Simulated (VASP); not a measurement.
# Settings for H₂S: molecular dynamics at constant energy

H₂S, molecule in box, 3 atoms in the cell. PBE, molecular dynamics; PAW potentials S, H (PBE set). VASP 6.6.1.

Wanted: spread of the conserved energy within 0.5 meV/atom.

Ensemble: NVE; Starting temperature (K): 1000; Hydrogen mass (amu): natural.

POSCAR:
```
H2S
1.0
   11.0000000000      0.0000000000      0.0000000000
    0.0000000000     11.0000000000      0.0000000000
    0.0000000000      0.0000000000     10.0000000000
S H
1 2
Direct
    0.5506772700      0.4636454500      0.5359100000
    0.5145318200      0.5798545500      0.5277600000
    0.4516863600      0.4239636400      0.4708900000
```

## Time step (fs)

| Time step (fs) | Spread of the conserved energy (meV/atom) | Time (s) |
|---|---|---|
| 3 | 19965.00 | 41 |
| 2 | 19.47 | 40 |
| 1.5 | 10.32 | 41 |
| 1 | 4.10 | 44 |
| 0.75 | 2.30 | 43 |
| 0.5 | 1.01 | 92 |
| 0.25 (reference) | 0.25 | 115 |

Chosen: 0.25; the next looser run is off by more than the tolerance, so convergence isn't shown beyond this value.

The chosen settings are those of the reference run.

## The input

INCAR:
```
GGA = PE
PREC = Normal
ENCUT = 260
EDIFF = 1E-6
NELMIN = 4
NELM = 60
ALGO = Normal
LREAL = Auto
LASPH = T
ISMEAR = 0
SIGMA = 0.05
ISYM = 0
LWAVE = F
LCHARG = F
IBRION = 0
NSW = 160
POTIM = 0.25
TEBEG = 1000
MDALGO = 1
ANDERSEN_PROB = 0.0
ISIF = 0
RANDOM_SEED = 595652 0 0
NCORE = 4
```

KPOINTS:
```
k-points
0
Gamma
  1 1 1
```

Commands:
```
cat potpaw_PBE.64/S/POTCAR potpaw_PBE.64/H/POTCAR > POTCAR
mpirun -np 4 vasp_gam > vasp.out
```

Limits: 40 fs of 3 atoms are too short for converged averages; so short a run can't show a slow drift of the energy.

The chosen input took VASP 6.6.1 115 s on 4 cores (Intel Xeon Platinum 8488C (Sapphire Rapids)), a shared host.

## An input that fails: time step far too long

It runs to its end, but against the unchanged starting input it is off by 23805.99 meV/atom in the spread of the conserved energy.

Changes against the starting input:
```
- NSW = 80
- POTIM = 0.5
+ NSW = 20
+ POTIM = 5
```
